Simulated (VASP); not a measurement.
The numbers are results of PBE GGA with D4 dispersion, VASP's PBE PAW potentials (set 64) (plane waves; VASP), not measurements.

Input for VASP

### INCAR
```
LWAVE=.FALSE.
LASPH=.TRUE.
ALGO=Normal   ! blocked Davidson
LORBIT=11   ! lm-projected
ENCUT=520   ! plane-wave cut-off (eV)
SYSTEM=K2S
NELM=100   ! most electronic steps
LREAL=.FALSE.   ! projection in real space or not
IVDW=13   ! D4
PREC=Accurate
GGA=PE
LCHARG=.FALSE.
EDIFF=1E-7   ! SCF stop (eV)
ICHARG=11   ! fixed density
ISMEAR=0   ! Gaussian
SIGMA=0.05
```

KPOINTS:
```
k-points along high-symmetry lines
15
Line-mode
Reciprocal
  0.000000   0.000000   0.000000 ! GAMMA
  0.500000   0.000000   0.500000 ! X

  0.500000   0.000000   0.500000 ! X
  0.625000   0.250000   0.625000 ! U

  0.375000   0.375000   0.750000 ! K
  0.000000   0.000000   0.000000 ! GAMMA

  0.000000   0.000000   0.000000 ! GAMMA
  0.500000   0.500000   0.500000 ! L

  0.500000   0.500000   0.500000 ! L
  0.500000   0.250000   0.750000 ! W

  0.500000   0.250000   0.750000 ! W
  0.500000   0.000000   0.500000 ! X
```

### POSCAR
```
K2S
1
    0.0000000000     3.7050000000     3.7050000000
    3.7050000000     0.0000000000     3.7050000000
    3.7050000000     3.7050000000     0.0000000000
K S
2 1
Direct
  0.2500000000   0.2500000000   0.2500000000
  0.7500000000   0.7500000000   0.7500000000
  0.0000000000   0.0000000000   0.0000000000
```

POTCAR, in this order: K_sv S (PBE.64 set). Program: vasp_std. Read from the step before: CHGCAR.

The resulting files:

File OSZICAR:
```
       N       E                     dE             d eps       ncg     rms          rms(c)
DAV:   1     0.155234645845E+03    0.15523E+03   -0.11290E+04  2880   0.129E+03
DAV:   2     0.505394094988E+01   -0.15018E+03   -0.14858E+03  2944   0.347E+02
DAV:   3    -0.893577903195E+01   -0.13990E+02   -0.13867E+02  5424   0.798E+01
DAV:   4    -0.934169588206E+01   -0.40592E+00   -0.40582E+00  4096   0.126E+01
DAV:   5    -0.935963563092E+01   -0.17940E-01   -0.17939E-01  4864   0.164E+00
DAV:   6    -0.935977727516E+01   -0.14164E-03   -0.14164E-03  4096   0.193E-01
DAV:   7    -0.935978107046E+01   -0.37953E-05   -0.37953E-05  5024   0.229E-02
DAV:   8    -0.935978114515E+01   -0.74690E-07   -0.74698E-07  4432   0.366E-03
   1 F= -.96491113E+01 E0= -.96491113E+01  d E =-.605060E-18
```

**OUTCAR**
```
 val. band max:       -0.3543651210   @ k =   0.5000   0.0000   0.5000

 cond. band min:       2.0206306423   @ k =   0.0000   0.0000   0.0000



 k-point     1 :       0.0000    0.0000    0.0000
  band No.  band energies     occupation
      1     -29.5779      2.00000
      2     -29.4964      2.00000
      3     -13.1713      2.00000
      4     -13.1713      2.00000
      5     -13.1713      2.00000
      6     -12.9353      2.00000
      7     -12.9353      2.00000
      8     -12.9353      2.00000
      9      -9.9666      2.00000
     10      -0.5474      2.00000
     11      -0.5474      2.00000
     12      -0.5474      2.00000
     13       2.0206      0.00000
     14       5.1103      0.00000
     15       5.1103      0.00000
     16       7.1112      0.00000

 k-point     2 :       0.0357    0.0000    0.0357
  band No.  band energies     occupation
      1     -29.5776      2.00000
      2     -29.4967      2.00000
      3     -13.1721      2.00000
      4     -13.1721      2.00000
      5     -13.1677      2.00000
      6     -12.9413      2.00000
      7     -12.9348      2.00000
      8     -12.9348      2.00000
      9      -9.9631      2.00000
     10      -0.5626      2.00000
     11      -0.5448      2.00000
     12      -0.5448      2.00000
     13       2.0590      0.00000
     14       5.1038      0.00000
     15       5.1204      0.00000
     16       7.1021      0.00000

 k-point     3 :       0.0714    0.0000    0.0714
  band No.  band energies     occupation
      1     -29.5765      2.00000
      2     -29.4977      2.00000
      3     -13.1744      2.00000
      4     -13.1744      2.00000
      5     -13.1568      2.00000
      6     -12.9590      2.00000
      7     -12.9334      2.00000
      8     -12.9334      2.00000
      9      -9.9526      2.00000
     10      -0.6050      2.00000
     11      -0.5372      2.00000
     12      -0.5372      2.00000
     13       2.1703      0.00000
     14       5.0805      0.00000
...
```

The density is held fixed in this step, so its total energy and stress have no physical meaning.

The compound is K2S in the antifluorite structure. The cell was not relaxed at this level.
